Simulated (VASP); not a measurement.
Elastic constants (GPa) of a crystal from PBEsol GGA, VASP's PBE PAW potentials (set 64) (VASP):

```
      xx    yy    zz   yz   xz   xy
--  ----  ----  ----  ---  ---  ---
xx  67.3  12.8  12.8  0.0  0.0  0.0
yy  12.8  67.3  12.8  0.0  0.0  0.0
zz  12.8  12.8  67.3  0.0  0.0  0.0
yz   0.0   0.0   0.0  8.9  0.0  0.0
xz   0.0   0.0   0.0  0.0  8.9  0.0
xy   0.0   0.0   0.0  0.0  0.0  8.9
```

Task: Work out the Voigt, Reuss and Hill moduli, Young's modulus and Poisson's ratio.

Result: All eigenvalues are positive (smallest 8.9 GPa), so the crystal is stable. K_V = (C11+C22+C33+2(C12+C13+C23))/9 = (201.9 + 2×38.4)/9 = 31.0 GPa; G_V = (201.9 − 38.4 + 3×26.7)/15 = 16.2 GPa. From the compliances, K_R = 31.0 GPa and G_R = 12.2 GPa. Hill: K = 31.0 GPa, G = 14.2 GPa, E = 9KG/(3K+G) = 37.0 GPa, ν = (3K−2G)/(2(3K+G)) = 0.301. K/G = 2.18, above Pugh's 1.75; universal anisotropy A^U = 1.67.

Task: With a density of 2.44 g/cm³, what are the mean sound speeds?

Result: v_l = √((K+4G/3)/ρ) = 4.52 km/s and v_t = √(G/ρ) = 2.41 km/s. The crystal is K$_{2}$O (antifluorite), cubic.

The compound is K2O in the antifluorite structure. It was relaxed first.
